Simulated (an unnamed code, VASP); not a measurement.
# Cross-check of Ti3N2Cl2 between VASP and the unnamed code, part 2 of 2

Aim: how closely do two programs agree when they are given the same cell, functional and k mesh? Of the first pair: The structure shown is the start of the unnamed-code relaxation below; VASP solves that cell, so the two are compared at the walk's first step.

VASP 6.6.1 and the unnamed code.

So far: Set-up; the unnamed code: relaxation, PBE.

### Step 3. VASP: single point, PBE, start cell, pair 1

Level of this step: PBE, zero-moment start; plane waves and PAW (Cl, Ti_sv, N) (VASP).

The same cell, functional, mesh and smearing now go to VASP, with its own data sets.

Lines of VASP's logs that name or quote its potential files are left out.

INCAR reads:

```
SYSTEM = Ti3N2Cl2
PREC = Accurate
ENCUT = 520
EDIFF = 1E-06
NELM = 200
ISMEAR = -1
SIGMA = 0.05
LREAL = .FALSE.
ALGO = Normal
GGA = PE
NBANDS = 40
ISPIN = 2
MAGMOM = -0 -0 0 -0 0 -0 -0
LASPH = .TRUE.
LMAXMIX = 4
LORBIT = 11
LWAVE = .FALSE.
LCHARG = .FALSE.
ISIF = 2
GGA_COMPAT = .FALSE.
KPAR = 2
```

POSCAR reads:

```
Ti3N2Cl2
1.0
    3.0500000000      0.0000000000      0.0000000000
   -1.5250000000      2.6413770000      0.0000000000
    0.0000000000      0.0000000000     23.2000000000
Cl Ti N
2 3 2
Direct
    0.6666666667      0.3333333333      0.6767241379
    0.6666666667      0.3333333333      0.3232758621
    0.3333333334      0.6666666666      0.6034482759
    0.6666666667      0.3333333333      0.5000000000
    0.0000000000      1.0000000000      0.3965517241
    0.0000000000      1.0000000000      0.5517241379
    0.3333333334      0.6666666666      0.4482758621
```

KPOINTS reads:

```
Automatic mesh
0
Gamma
12 12 1
0 0 0
```

Potentials, in the order of the species: Cl, Ti_sv and N (PBE family, release 64).

On the command line:

```
> mpirun -np 2 vasp_std
```

Numbers of over 12 decimals in the logs are rounded to 6 here.

Log:

```text
[banner, memory and clock lines left out]
running    2 mpi-ranks, on    1 nodes
 distrk:  each k-point on    1 cores,    2 groups
 distr:  one band on    1 cores,    1 groups

 POSCAR found type information on POSCAR ClTiN
 POSCAR found :  3 types and       7 ions
 LDA part: xc-table for (Slater+PW92), standard interpolation
 POSCAR, INCAR and KPOINTS ok, starting setup
 FFT: planning ... GRIDC
 FFT: planning ... GRID_SOFT
 FFT: planning ... GRID
 WAVECAR not read
 entering main loop
       N       E                     dE             d eps       ncg     rms          rms(c)
DAV:   1     0.803680531885E+03    0.80368E+03   -0.30607E+04  3248   0.152E+03
DAV:   2     0.567608276191E+02   -0.74692E+03   -0.71673E+03  3472   0.469E+02
DAV:   3    -0.559255242069E+02   -0.11269E+03   -0.11064E+03  4656   0.169E+02
DAV:   4    -0.665459603669E+02   -0.10620E+02   -0.10593E+02  4816   0.456E+01
DAV:   5    -0.676390512818E+02   -0.10931E+01   -0.10928E+01  4576   0.119E+01    0.290E+01
DAV:   6    -0.562816471761E+02    0.11357E+02   -0.90771E+01  4616   0.617E+01    0.131E+01
DAV:   7    -0.572357045311E+02   -0.95406E+00   -0.23578E+01  4576   0.384E+01    0.159E+01
DAV:   8    -0.552308216803E+02    0.20049E+01   -0.31913E+01  4472   0.261E+01    0.671E+00
DAV:   9    -0.549612745517E+02    0.26955E+00   -0.16060E+00  4216   0.814E+00    0.263E+00
DAV:  10    -0.548593436368E+02    0.10193E+00   -0.39533E-01  4480   0.405E+00    0.956E-01
DAV:  11    -0.548620359243E+02   -0.26923E-02   -0.80900E-02  4928   0.302E+00    0.645E-01
DAV:  12    -0.548607202246E+02    0.13157E-02   -0.15850E-02  3920   0.101E+00    0.389E-01
DAV:  13    -0.548589106911E+02    0.18095E-02   -0.49221E-03  4536   0.728E-01    0.110E-01
DAV:  14    -0.548590609579E+02   -0.15027E-03   -0.67306E-04  4000   0.178E-01    0.701E-02
[...]
DAV:  21    -0.548596326371E+02   -0.93834E-05   -0.68894E-07  2720   0.505E-03    0.206E-03
DAV:  22    -0.548596369288E+02   -0.42916E-05   -0.48950E-07  2688   0.703E-03    0.129E-03
DAV:  23    -0.548596396682E+02   -0.27394E-05   -0.11156E-07  2392   0.247E-03    0.885E-04
DAV:  24    -0.548596426760E+02   -0.30078E-05   -0.20071E-07  2568   0.180E-03    0.801E-04
DAV:  25    -0.548596442295E+02   -0.15535E-05   -0.21774E-07  2704   0.166E-03    0.462E-04
DAV:  26    -0.548596458628E+02   -0.16334E-05   -0.29526E-08  2312   0.102E-03    0.354E-04
DAV:  27    -0.548596470494E+02   -0.11866E-05   -0.40402E-08  2320   0.997E-04    0.167E-04
DAV:  28    -0.548596477382E+02   -0.68876E-06   -0.51230E-08  2360   0.517E-04
   1 F= -.54859648E+02 E0= -.54847921E+02  d E =-.234533E-01  mag=     0.0000
```

Hardware: 2 MPI ranks of AMD EPYC 9R14 (Zen 4), shared host.

OUTCAR, selected parts (step 3):

```text
ion  position               nearest neighbor table
   1  0.667  0.333  0.677-   3 2.45   3 2.45   3 2.45
   2  0.667  0.333  0.323-   5 2.45   5 2.45   5 2.45
   3  0.333  0.667  0.603-   6 2.13   6 2.13   6 2.13   1 2.45   1 2.45   1 2.45
   4  0.667  0.333  0.500-   7 2.13   6 2.13   6 2.13   7 2.13   7 2.13   6 2.13
   5  0.000  0.000  0.397-   7 2.13   7 2.13   7 2.13   2 2.45   2 2.45   2 2.45
   6  0.000  0.000  0.552-   4 2.13   3 2.13   4 2.13   4 2.13   3 2.13   3 2.13
   7  0.333  0.667  0.448-   4 2.13   5 2.13   4 2.13   4 2.13   5 2.13   5 2.13

  LATTYP: Found a hexagonal cell.
 ALAT       =     3.0500000000
 C/A-ratio  =     7.6065573770

 Subroutine GETGRP returns: Found 12 space group operations
 (whereof  6 operations were pure point group operations)

The static configuration has the point symmetry C_3v.
 The point group associated with its full space group is D_3d.

 Found     19 irreducible k-points:

   k-points           NKPTS =     19   k-points in BZ     NKDIM =     19   number of bands    NBANDS=     40

   dimension x,y,z NGX =    24 NGY =   24 NGZ =  180
   dimension x,y,z NGXF=    48 NGYF=   48 NGZF=  360

   ENCUT  =  520.0 eV  38.22 Ry    6.18 a.u.   5.67  5.67 43.14*2*pi/ulx,y,z

   NELECT =      60.0000    total number of electrons

 k-points in reciprocal lattice and weights: Automatic mesh
   0.00000000  0.00000000  0.00000000       0.007
   0.08333333 -0.00000000  0.00000000       0.042
   0.16666667  0.00000000  0.00000000       0.042
   0.25000000 -0.00000000  0.00000000       0.042
   0.33333333 -0.00000000  0.00000000       0.042
   0.41666667 -0.00000000  0.00000000       0.042
   0.50000000 -0.00000000  0.00000000       0.021
   0.08333333  0.08333333  0.00000000       0.042
   0.16666667  0.08333333  0.00000000       0.083
[...]
0.33333333  0.25000000  0.00000000       0.083
   0.33333333  0.33333333  0.00000000       0.014

 average (electrostatic) potential at core
       1 -95.0612       2 -95.0612       3 -79.3010       4 -79.4175       5 -79.3010
       6 -67.2196       7 -67.2196

 E-fermi :   2.4077

 spin component 1
 k-point     1 :       0.0000    0.0000    0.0000
  band No.  band energies     occupation
    ...
     27      -0.1491      1.00000
     28      -0.1491      1.00000
     29       1.8356      0.99999
     30       2.0115      0.99964
     31       2.0115      0.99964
     32       2.8349      0.00019
     33       2.8379      0.00018
     34       2.8379      0.00018
     35       3.3764      0.00000
     36       3.3764      0.00000
    ...

 k-point     2 :       0.0833   -0.0000    0.0000
  band No.  band energies     occupation
    ...
     27      -0.6952      1.00000
     28      -0.3422      1.00000
     29       1.7577      1.00000
     30       2.0200      0.99957
     31       2.1567      0.99344
     32       2.7520      0.00102
     33       2.8705      0.00010
     34       2.9538      0.00002
     35       3.4302      0.00000
     36       3.5198      0.00000
    ...

 k-point     3 :       0.1667    0.0000    0.0000
  band No.  band energies     occupation
    ...
     26      -1.3683      1.00000
     27      -1.0458      1.00000
     28      -0.7219      1.00000
     29       1.2679      1.00000
     30       2.2852      0.92051
     31       2.5000      0.13625
     32       2.5134      0.10768
     33       2.9650      0.00001
     34       3.1976      0.00000
     35       3.6111      0.00000
    ...

 k-point     4 :       0.2500   -0.0000    0.0000
  band No.  band energies     occupation
    ...
     26      -1.6230      1.00000
     27      -1.3272      1.00000
     28      -1.0339      1.00000
     29       0.7327      1.00000
     30       2.1693      0.99157
     31       2.7489      0.00109
     32       2.9652      0.00001
     33       3.1623      0.00000
     34       3.5025      0.00000
     35       3.7576      0.00000
    ...

 k-point     5 :       0.3333   -0.0000    0.0000
  band No.  band energies     occupation
    ...
     26      -1.8097      1.00000
     27      -1.5394      1.00000
     28      -1.1874      1.00000
     29       0.2688      1.00000
     30       1.9530      0.99989
     31       3.2687      0.00000
     32       3.4763      0.00000
     33       3.5332      0.00000
     34       3.7359      0.00000
     35       3.8853      0.00000
    ...

 k-point     6 :       0.4167   -0.0000    0.0000
  band No.  band energies     occupation
    ...
     26      -1.9409      1.00000
     27      -1.6596      1.00000
     28      -1.2202      1.00000
     29      -0.0448      1.00000
     30       1.8179      0.99999
     31       3.5612      0.00000
     32       3.8942      0.00000
     33       3.9606      0.00000
     34       4.0480      0.00000
     35       4.1353      0.00000
    ...

  Total        3.6042511      3.6042498     -0.5118961     -0.0000000      0.0000000      0.0000000
  in kB       30.8963666     30.8963553     -4.3880762     -0.0000000      0.0000000      0.0000000
  external PRESSURE =      19.1348819 kB  Pullay stress =       0.0000000 kB

  energy-cutoff  :      520.00
  volume of cell :      186.90
      direct lattice vectors                 reciprocal lattice vectors
     3.050000000  0.000000000  0.000000000     0.327868852  0.189295205  0.000000000
    -1.525000000  2.641377000  0.000000000     0.000000000  0.378590409  0.000000000
     0.000000000  0.000000000 23.200000000     0.000000000  0.000000000  0.043103448

 POSITION                                       TOTAL-FORCE (eV/Angst)
 -----------------------------------------------------------------------------------
      1.52500      0.88046     15.70000        -0.000000     -0.000000      0.214005
      1.52500      0.88046      7.50000         0.000000      0.000000     -0.214005
      0.00000      1.76092     14.00000        -0.000000     -0.000000     -0.750598
      1.52500      0.88046     11.60000        -0.000000     -0.000000     -0.000000
      0.00000      0.00000      9.20000         0.000000      0.000000      0.750598
      0.00000      0.00000     12.80000        -0.000000     -0.000000      0.584087
      0.00000      1.76092     10.40000        -0.000000     -0.000000     -0.584087
 -----------------------------------------------------------------------------------
    total drift:                               -0.000001      0.000001     -0.000000

  FREE ENERGIE OF THE ION-ELECTRON SYSTEM (eV)
  ---------------------------------------------------
  free  energy   TOTEN  =       -54.8596477382 eV

  energy  without entropy=      -54.8361944832  energy(sigma->0) =      -54.84792111

 total charge
# of ion       s       p       d       tot
------------------------------------------
    1        1.609   3.563   0.000   5.172
    2        1.609   3.563   0.000   5.172
    3        2.165   6.171   2.002  10.337
    4        2.177   6.216   1.952  10.345
    5        2.165   6.171   2.002  10.337
    6        1.244   2.487   0.000   3.731
    7        1.244   2.487   0.000   3.731
--------------------------------------------------
tot         12.213  30.657   5.955  48.825

 magnetization (x)
# of ion       s       p       d       tot
------------------------------------------
    1       -0.000  -0.000   0.000  -0.000
    2       -0.000  -0.000   0.000  -0.000
    3        0.000   0.000   0.000   0.000
    4        0.000  -0.000   0.000   0.000
    5        0.000   0.000   0.000   0.000
    6       -0.000  -0.000   0.000  -0.000
    7       -0.000  -0.000   0.000  -0.000
--------------------------------------------------
tot          0.000  -0.000   0.000   0.000

[... 2 further parts left out ...]
```

This run allows spin, but its moments start at zero, where symmetry between the spins tends to hold them, although Ti can carry a moment.

### Step 4. Comparison

Known differences besides the potentials themselves: the cutoff is 420 eV in the unnamed code and 520 eV in VASP. Total energies have different zeros and are not compared.

Forces (eV/Å; atoms numbered as in POSCAR):

```csv
atom,"unnamed code x, y, z","VASP x, y, z"
Cl1,"0.000, 0.000, 0.202","0.000, 0.000, 0.214"
Cl2,"0.000, 0.000, -0.202","0.000, 0.000, -0.214"
Ti3,"0.000, 0.000, -0.763","0.000, 0.000, -0.751"
Ti4,"0.000, 0.000, 0.000","0.000, 0.000, 0.000"
Ti5,"0.000, 0.000, 0.763","0.000, 0.000, 0.751"
N6,"0.000, 0.000, 0.578","0.000, 0.000, 0.584"
N7,"0.000, 0.000, -0.578","0.000, 0.000, -0.584"
```

The forces differ by 5.5 meV/Å r.m.s., which is 1.8 % of the r.m.s. force of 0.301 eV/Å (both taken over all components). Moments aren't recorded for both runs of this pair, so they may hold unlike magnetic states. Where the cell holds vacuum, a pressure given here is an average over it and none of the material.

### Step 5. The unnamed code: relaxation, PBE

This run makes the geometry at which the two programs are then compared.

The structure compared here is the end of the unnamed-code relaxation.

This is the run of step 2 again, met here at its other cell.

### Step 6. VASP: single point, PBE, cell relaxed in part, pair 2

The same cell, functional, mesh and smearing now go to VASP, with its own data sets.

INCAR, as its differences from that of step 3:

```diff
@@ -2,3 +2,3 @@
 PREC = Accurate
-ENCUT = 520
+ENCUT = 600
 EDIFF = 1E-06
```

POSCAR reads:

```
Ti3N2Cl2
1.0
    3.1876531678      0.0000000000      0.0000000000
   -1.5938265839      2.7605886217      0.0000000000
    0.0000000000      0.0000000000     23.2000000000
Cl Ti N
2 3 2
Direct
    0.6666666667      0.3333333333      0.6676734977
    0.6666666667      0.3333333333      0.3323265023
    0.3333333334      0.6666666666      0.5930276896
    0.6666666667      0.3333333333      0.5000000000
    0.0000000000      1.0000000000      0.4069723104
    0.0000000000      1.0000000000      0.5535328390
    0.3333333334      0.6666666666      0.4464671610
```

KPOINTS is that of step 3.

On the command line:

```
> mpirun -np 2 vasp_std
```

Log:

```text
[... set-up lines as in an earlier step ...]
 entering main loop
       N       E                     dE             d eps       ncg     rms          rms(c)
DAV:   1     0.828947492629E+03    0.82895E+03   -0.32441E+04  3264   0.164E+03
DAV:   2     0.634638993781E+02   -0.76548E+03   -0.73340E+03  3432   0.480E+02
DAV:   3    -0.555922991783E+02   -0.11906E+03   -0.11655E+03  4744   0.172E+02
DAV:   4    -0.667528729750E+02   -0.11161E+02   -0.11127E+02  4760   0.470E+01
[...]
DAV:  23    -0.551308035714E+02   -0.12244E-05   -0.61516E-08  2416   0.976E-04    0.259E-04
DAV:  24    -0.551308046795E+02   -0.11082E-05   -0.40800E-08  2344   0.626E-04    0.148E-04
DAV:  25    -0.551308054829E+02   -0.80337E-06   -0.10446E-07  2488   0.751E-04
   1 F= -.55130805E+02 E0= -.55121679E+02  d E =-.182528E-01  mag=    -0.0000
```

From OUTCAR (step 6):

```text
  Total        0.1312435      0.1312435      0.0497195      0.0000000      0.0000000      0.0000000
  in kB        1.0299774      1.0299774      0.3901904      0.0000000      0.0000000      0.0000000
  external PRESSURE =       0.8167151 kB  Pullay stress =       0.0000000 kB

 POSITION                                       TOTAL-FORCE (eV/Angst)
 -----------------------------------------------------------------------------------
      1.59383      0.92020     15.49003         0.000000      0.000000     -0.009591
      1.59383      0.92020      7.70997         0.000000     -0.000000      0.009591
      0.00000      1.84039     13.75824         0.000000     -0.000000      0.049277
      1.59383      0.92020     11.60000        -0.000000     -0.000000      0.000000
      0.00000      0.00000      9.44176        -0.000000      0.000000     -0.049277
      0.00000      0.00000     12.84196         0.000000     -0.000000     -0.002697
      0.00000      1.84039     10.35804        -0.000000      0.000000      0.002697
 -----------------------------------------------------------------------------------
    total drift:                               -0.000001      0.000001     -0.000010

  FREE ENERGIE OF THE ION-ELECTRON SYSTEM (eV)
  ---------------------------------------------------
  free  energy   TOTEN  =       -55.1308054829 eV

  energy  without entropy=      -55.1125527250  energy(sigma->0) =      -55.12167910

 magnetization (x)
# of ion       s       p       d       tot
------------------------------------------
    1        0.000  -0.000   0.000  -0.000
    2        0.000  -0.000   0.000  -0.000
    3        0.000  -0.000  -0.000   0.000
    4        0.000   0.000  -0.000  -0.000
    5        0.000  -0.000  -0.000   0.000
    6       -0.000  -0.000   0.000  -0.000
    7       -0.000  -0.000   0.000  -0.000
--------------------------------------------------
tot          0.000  -0.000  -0.000  -0.000

[... 1 part as in an earlier step ...]

[... 2 further parts left out ...]
[key lines of the parts left out:]
E-fermi :   1.7403
```

### Step 7. Differences

What differs besides the data sets and the points named for the pairs above, as far as they apply: the cutoff is 420 eV in the unnamed code and 600 eV in VASP; the unnamed code's pressure holds a Pulay correction, VASP's none. Total energies have different zeros and are not compared.

The two programs side by side:

```csv
quantity,unnamed code,VASP,difference
pressure (GPa),0.03,0.08,-0.05
```

The largest component of a force difference here is 34 meV/Å. Where the cell holds vacuum, a pressure given here is an average over it and none of the material.

### Step 8. Results

```
r.m.s. force difference (single point, PBE, start cell, pair 1)           : 1.8 % of the r.m.s. force
difference in pressure (single point, PBE, cell relaxed in part, pair 2)  : -0.050 GPa
r.m.s. force difference (single point, PBE, cell relaxed in part, pair 2) : 11 meV/Å
```

In words: The r.m.s. force difference is 11 meV/Å (single point, PBE, cell relaxed in part, pair 2), within the 12 meV/Å picked in this series as the mark of a large difference. How closely two codes agree says nothing of how well the functional describes the real material.

[Lines on the potential files, build, host, timing and source positions are cut from VASP's logs without a mark.]

[Logs are printed without paths, hosts, clocks, repeated set-up lines and the standing remarks that a program may print on its own settings, such as how far it seeks lower states.]

[Hosts, paths, dates, database ids (printed as entryN), source tags and the programs' standing remarks are cut or masked in the printed files.]

[VASP runs that did not converge can be left out without a line of their own.]
